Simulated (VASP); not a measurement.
Method: PBE GGA, VASP's PBE PAW potentials (set 64) (plane waves; VASP).

The input files of a VASP run:

### POSCAR
```
SnTe
1
    0.0000000000     3.1240100000     3.1240100000
    3.1240100000     0.0000000000     3.1240100000
    3.1240100000     3.1240100000     0.0000000000
Sn Te
1 1
Direct
  0.0000000000   0.0000000000   0.0000000000
  0.5000000000   0.5000000000   0.5000000000
```

KPOINTS:
```
Automatic mesh
0
Gamma
6 6 6
0 0 0
```

**INCAR**
```
SYSTEM=SnTe
PREC=Accurate; ENCUT=300; LREAL=.FALSE.
LASPH=.TRUE.
EDIFF=1E-6; NELM=100; ALGO=Normal
LMAXMIX=4
ISMEAR=0; SIGMA=0.136
GGA=PE
ISIF=2
LWAVE=.FALSE.; LCHARG=.FALSE.
```

POTCAR, in this order: Sn_d Te (PBE.64 set). Program: vasp_std.

Output

**OSZICAR**
```
       N       E                     dE             d eps       ncg     rms          rms(c)
DAV:   1     0.974747435792E+02    0.97475E+02   -0.74486E+03   454   0.113E+03
DAV:   2    -0.427789739700E+00   -0.97903E+02   -0.96209E+02   484   0.285E+02
DAV:   3    -0.739344066738E+01   -0.69657E+01   -0.69440E+01   580   0.805E+01
DAV:   4    -0.755245285871E+01   -0.15901E+00   -0.15897E+00   526   0.130E+01
DAV:   5    -0.755800019170E+01   -0.55473E-02   -0.55473E-02   618   0.217E+00    0.545E+00
DAV:   6    -0.751229975945E+01    0.45700E-01   -0.10668E-01   590   0.244E+00    0.343E+00
DAV:   7    -0.751315708647E+01   -0.85733E-03   -0.52973E-02   534   0.130E+00    0.677E-01
DAV:   8    -0.751275222652E+01    0.40486E-03   -0.81974E-03   546   0.818E-01    0.208E-01
DAV:   9    -0.751290273429E+01   -0.15051E-03   -0.55043E-04   558   0.274E-01    0.560E-02
DAV:  10    -0.751288647637E+01    0.16258E-04   -0.86450E-05   572   0.102E-01    0.221E-02
DAV:  11    -0.751288916882E+01   -0.26925E-05   -0.29180E-05   514   0.546E-02    0.118E-02
DAV:  12    -0.751288924854E+01   -0.79716E-07   -0.42227E-06   492   0.238E-02
   1 F= -.75128892E+01 E0= -.75118963E+01  d E =-.198593E-02
```

### OUTCAR
```
------------------------ aborting loop because EDIFF is reached ----------------------------------------
  FORCE on cell =-STRESS in cart. coord.  units (eV):
  Direction    XX          YY          ZZ          XY          YZ          ZX
  --------------------------------------------------------------------------------------
  Total        1.3187611      1.3187611      1.3187611      0.0000000     -0.0000000      0.0000000
  in kB       34.6504980     34.6504980     34.6504980      0.0000000     -0.0000000      0.0000000
  external PRESSURE =      34.6504980 kB  Pullay stress =       0.0000000 kB
  volume of cell :       60.98
      direct lattice vectors                 reciprocal lattice vectors
     0.000000000  3.124010000  3.124010000    -0.160050704  0.160050704  0.160050704
     3.124010000  0.000000000  3.124010000     0.160050704 -0.160050704  0.160050704
     3.124010000  3.124010000  0.000000000     0.160050704  0.160050704 -0.160050704
 POSITION                                       TOTAL-FORCE (eV/Angst)
 -----------------------------------------------------------------------------------
      0.00000      0.00000      0.00000         0.000000      0.000000      0.000000
      3.12401      3.12401      3.12401         0.000000     -0.000000     -0.000000
 -----------------------------------------------------------------------------------
    total drift:                               -0.000000      0.000000      0.000000
  FREE ENERGIE OF THE ION-ELECTRON SYSTEM (eV)
  ---------------------------------------------------
  free  energy   TOTEN  =        -7.5128892485 eV

  energy  without entropy=       -7.5109033153  energy(sigma->0) =       -7.51189628
```
(Selected blocks of OUTCAR.)

At this cut-off the stress carries a Pulay error, which pulls relaxed volumes low.

The rocksalt structure comes from a computed database's SnTe entry, with its cell rescaled; how it stands against other phases isn't given here. The cell was not relaxed at this level, and the positive pressure shows that it is compressed.
